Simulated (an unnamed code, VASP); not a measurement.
ZrSeS in VASP and in the unnamed code

```
Zr S Se
1.0
     3.88763    0.00000    0.00000
    -1.94381    3.36678    0.00000
     0.00000    0.00000   32.00000
Zr S Se
1 1 1
Direct
  0.00000 0.00000 0.50000
  0.33333 0.66667 0.55152
  0.66667 0.33333 0.44848
```

The cell was built by a generator and needn't be a form met in nature.

Alike in both runs: task single point; functional PBE; dispersion D3(BJ); k mesh 6 × 6 × 1; occupations gaussian, width 0.1 eV; no spin polarisation.

|  | VASP | unnamed code |
| --- | --- | --- |
| version | VASP 6.6.1 | unnamed code |
| potentials or method | VASP PAW PBE potentials, release 64 (Zr_sv, S, Se) | scalar-relativistic, plane waves, PAW |
| plane-wave cutoff (eV) | 520 | 420 |
| valence electrons in the cell | 24 | 34 |

```csv
,VASP,unnamed code,unnamed code less VASP
gap on the k mesh at the Fermi level (eV),0.70,0.71,+0.001
least direct gap on the mesh (eV),1.31,1.31,-0.001
rms of the force components (eV/Å),0.976,0.977,+0.0013
```

Atom by atom the forces differ by 0.005 eV/Å (rms over components). With one functional, cell and mesh, what is left measures potentials, basis and numerics. The two sets of potentials don't hold the same shells in valence.

Expect the measured gap to be larger: semilocal functionals such as PBE lack the derivative discontinuity.

Run times:

|  | VASP | unnamed code |
| --- | --- | --- |
| wall time | not given | 6.5 s |
| run on | 1 core | 1 thread |
| processor | Intel Xeon Platinum 8259CL (Skylake/Cascade Lake) | Intel Xeon Platinum 8259CL (Skylake/Cascade Lake) |
| launch command | `mpirun -np 1 vasp_std > vasp.out` | `dft run input.yaml --threads 1 --pin off --max-ram 3072MiB --backend cpu --events-out ev --progress --plain --runs-dir out` |

Each run was timed once on a shared host, so it is rough. A run may also have computed things that aren't shown. The unnamed code was a development build.
